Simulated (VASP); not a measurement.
Computed with optB88-vdW, VASP's PBE PAW potentials (set 64) (plane waves; VASP).

A VASP calculation is set up with these files.

File KPOINTS:
```
Automatic mesh
0
Gamma
5 5 4
0 0 0
```

**POSCAR**
```
SnO
1
    3.8577011133     0.0000000000     0.0000000000
    0.0000000000     3.8577011133     0.0000000000
    0.0000000000    -0.0000000000     4.8883367131
Sn O
2 2
Direct
  0.5000000000   1.0000000000   0.7622442583
  0.0000000000   0.5000000000   0.2377557417
  0.5000000000   0.5000000000   0.0000000000
  0.0000000000   0.0000000000   0.0000000000
```

INCAR:
```
! general
SYSTEM  =SnO
PREC    =Accurate
ENCUT   =520   ! plane-wave cut-off (eV)
LREAL   =.FALSE.   ! projection in real space or not
LASPH   =.TRUE.

! electronic loop
EDIFF   =1E-6
NELM    =100   ! most electronic steps
ALGO    =Normal   ! blocked Davidson
LMAXMIX =4

! smearing
ISMEAR  =0   ! Gaussian
SIGMA   =0.05   ! width (eV)

! functional
GGA     =BO
LUSE_VDW=.TRUE.
AGGAC   =0.0
PARAM1  =0.1833333333
PARAM2  =0.22

! ions
IBRION  =2   ! conjugate gradients
NSW     =60
ISIF    =3   ! ions, shape and volume
EDIFFG  =-0.02   ! ionic stop

! output
LWAVE   =.FALSE.
LCHARG  =.FALSE.
```

POTCAR, in this order: Sn_d O (PBE.64 set). Program: vasp_std.

What VASP printed:

**OSZICAR**
```
       N       E                     dE             d eps       ncg     rms          rms(c)
DAV:   1     0.409849748339E+03    0.40985E+03   -0.20732E+04   872   0.251E+03
DAV:   2     0.370625065596E+02   -0.37279E+03   -0.36543E+03   960   0.572E+02
DAV:   3    -0.152924357454E+02   -0.52355E+02   -0.52158E+02  1008   0.191E+02
DAV:   4    -0.174218970048E+02   -0.21295E+01   -0.21268E+01  1016   0.431E+01
DAV:   5    -0.174799033410E+02   -0.58006E-01   -0.57996E-01  1120   0.700E+00    0.124E+01
DAV:   6    -0.133343995417E+02    0.41455E+01   -0.29552E+01  1448   0.556E+01    0.496E+00
DAV:   7    -0.132973813791E+02    0.37018E-01   -0.27959E+00  1016   0.108E+01    0.256E+00
DAV:   8    -0.132982322056E+02   -0.85083E-03   -0.66373E-01  1272   0.583E+00    0.106E+00
DAV:   9    -0.132749766988E+02    0.23256E-01   -0.19269E-01  1336   0.388E+00    0.281E-01
DAV:  10    -0.132774366999E+02   -0.24600E-02   -0.25498E-02  1280   0.127E+00    0.250E-01
DAV:  11    -0.132760653183E+02    0.13714E-02   -0.82616E-03  1344   0.807E-01    0.254E-02
DAV:  12    -0.132761547316E+02   -0.89413E-04   -0.83371E-04   896   0.178E-01    0.405E-02
DAV:  13    -0.132761483824E+02    0.63492E-05   -0.67165E-05  1368   0.106E-01    0.838E-03
DAV:  14    -0.132761483143E+02    0.68122E-07   -0.73159E-06   952   0.187E-02
   1 F= -.13276148E+02 E0= -.13276148E+02  d E =-.132761E+02
```

**OUTCAR**
```
------------------------ aborting loop because EDIFF is reached ----------------------------------------
  FORCE on cell =-STRESS in cart. coord.  units (eV):
  Direction    XX          YY          ZZ          XY          YZ          ZX
  --------------------------------------------------------------------------------------
  Total        0.0426935      0.0426935      0.0333372      0.0000000      0.0000000      0.0000000
  in kB        0.9402726      0.9402726      0.7342111      0.0000000      0.0000000      0.0000000
  external PRESSURE =       0.8715854 kB  Pullay stress =       0.0000000 kB
  volume of cell :       72.75
      direct lattice vectors                 reciprocal lattice vectors
     3.857701113  0.000000000  0.000000000     0.259221741  0.000000000  0.000000000
     0.000000000  3.857701113  0.000000000     0.000000000  0.259221741  0.000000000
     0.000000000  0.000000000  4.888336713     0.000000000  0.000000000  0.204568560
 POSITION                                       TOTAL-FORCE (eV/Angst)
 -----------------------------------------------------------------------------------
      1.92885      0.00000      3.72611         0.000000     -0.000000      0.015264
      0.00000      1.92885      1.16223         0.000000      0.000000     -0.015264
      1.92885      1.92885      0.00000         0.000000     -0.000000      0.000000
      0.00000      0.00000      0.00000         0.000000      0.000000      0.000000
 -----------------------------------------------------------------------------------
    total drift:                                0.000000      0.000000      0.000000
  FREE ENERGIE OF THE ION-ELECTRON SYSTEM (eV)
  ---------------------------------------------------
  free  energy   TOTEN  =       -13.2761483143 eV

  energy  without entropy=      -13.2761483143  energy(sigma->0) =      -13.27614831

 reached required accuracy - stopping structural energy minimisation
```
(Selected blocks of OUTCAR.)

File OUTCAR:
```
 val. band max:        6.3527947735   @ k =   0.0000   0.0000   0.0000

 cond. band min:       7.1194308327   @ k =   0.4000   0.4000   0.0000


 Fermi energy:         6.6002166234

 k-point     1 :       0.0000    0.0000    0.0000
  band No.  band energies     occupation
      1     -15.3664      2.00000
      2     -15.0069      2.00000
      3     -15.0069      2.00000
      4     -15.0057      2.00000
      5     -14.9732      2.00000
      6     -14.9614      2.00000
      7     -14.9239      2.00000
      8     -14.9138      2.00000
      9     -14.8979      2.00000
     10     -14.8979      2.00000
     11     -13.2591      2.00000
     12     -10.8456      2.00000
     13      -0.9311      2.00000
     14      -0.0885      2.00000
     15       0.5663      2.00000
     16       0.5663      2.00000
     17       3.2302      2.00000
     18       3.5069      2.00000
     19       3.5069      2.00000
     20       6.3528      2.00000
     21       8.5030      0.00000
     22      10.8238      0.00000
     23      11.0660      0.00000
     24      11.0660      0.00000

 k-point     2 :       0.2000    0.0000    0.0000
  band No.  band energies     occupation
      1     -15.3451      2.00000
      2     -15.0271      2.00000
      3     -15.0002      2.00000
      4     -14.9989      2.00000
      5     -14.9754      2.00000
      6     -14.9735      2.00000
      7     -14.9492      2.00000
      8     -14.9303      2.00000
      9     -14.9054      2.00000
     10     -14.8981      2.00000
     11     -12.9801      2.00000
     12     -11.0318      2.00000
     13      -1.0615      2.00000
     14      -0.0825      2.00000
     15       0.7669      2.00000
     16       0.8133      2.00000
     17       2.7615      2.00000
     18       3.1819      2.00000
     19       3.2406      2.00000
     20       6.1767      2.00000
     21       9.4668      0.00000
     22       9.4716      0.00000
     23      11.2988      0.00000
     24      11.3611      0.00000
...
```

Unless said otherwise, spin-orbit coupling is left out, though it shifts the bands of the heavy elements here.

The compound is SnO in the litharge structure. Its conduction band minimum lies at M (0.5, 0.5, 0), which the 5×5×4 mesh misses, so the band edges printed above make the gap too wide. It was relaxed first. The start is the result of an earlier pass.
